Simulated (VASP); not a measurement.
Set up this calculation in VASP 6.6.1, as the native input.

- Task: single point
- Functional: PBE
- Dispersion: D3(BJ)
- Potentials or basis: VASP PAW PBE potentials, release 64 (Sn_d, S, Cl, H)
- Cutoff: 520 eV
- k mesh: 2 × 2 × 1
- Occupations: gaussian, width 0.05 eV
- Spin: no spin polarisation
- Dipole correction: no
- Further INCAR settings: ALGO = Fast; EDIFF = 1e-07; NBANDS = 69

The structure of Sn4HS8Cl lies in POSCAR:

```
Sn4HS8Cl
1.0
    7.4000000000      0.0000000000      0.0000000000
   -3.7000000000      6.4085880000      0.0000000000
    0.0000000000      0.0000000000     15.9000000000
Sn S Cl H
4 8 1 1
Direct
    0.0068220321      0.0020789291      0.1517584906
    0.0072901990      0.5023501277      0.1525075472
    0.5061840594      0.0018267675      0.1524588050
    0.5062293253      0.5016602721      0.1523484906
    0.3400035993      0.1687061175      0.2444667296
    0.1731007008      0.3356257260      0.0598454088
    0.3395059415      0.6684062074      0.2449095597
    0.1730583282      0.8348882780      0.0598524528
    0.8395615670      0.1675117826      0.2447337107
    0.6746360420      0.3358315435      0.0603145283
    0.8394355180      0.6690877928      0.2447472956
    0.6727202326      0.8349923571      0.0599816352
    0.0221188832      1.0094566853      0.4502252201
   -0.1033547670      0.9465837092      0.3866303774
```

The cell was built by a generator and needn't be a form met in nature.

The input as run:

INCAR

```
SYSTEM = Sn4HS8Cl
PREC = Accurate
ENCUT = 520
EDIFF = 1E-7
ISMEAR = 0
SIGMA = 0.05
LREAL = .False.
LASPH = .True.
NELM = 100
ALGO = Fast
ISIF = 2
LWAVE = .False.
LCHARG = .True.
GGA = PE
IVDW = 12
LELF = .True.
LVHAR = .True.
NBANDS = 69
```

KPOINTS

```
Automatic mesh
0
Gamma
  2 2 1
  0 0 0
```

Potentials or basis: VASP PAW PBE potentials, release 64 (Sn_d, S, Cl, H).

Command:

```console
$ cat potpaw_PBE.64/Sn_d/POTCAR potpaw_PBE.64/S/POTCAR potpaw_PBE.64/Cl/POTCAR potpaw_PBE.64/H/POTCAR > POTCAR
$ mpirun -np 1 vasp_std > vasp.out
```

It gave:

```json
{
 "Largest force": "0.125 eV/Å",
 "Band gap on the k mesh": "1.61 eV, indirect (least direct gap 1.67 eV)",
 "Dispersion energy per atom": "-0.207 eV"
}
```

Caveat: the k mesh is coarse (spacing up to 0.49 Å⁻¹), so the values aren't converged; spin-orbit coupling is left out, which moves the levels of the heavy elements.

It took 4.5 min on 1 thread of AMD EPYC 9R45 96-Core Processor (Zen 5), on a shared host, peak memory 0.84 GiB.
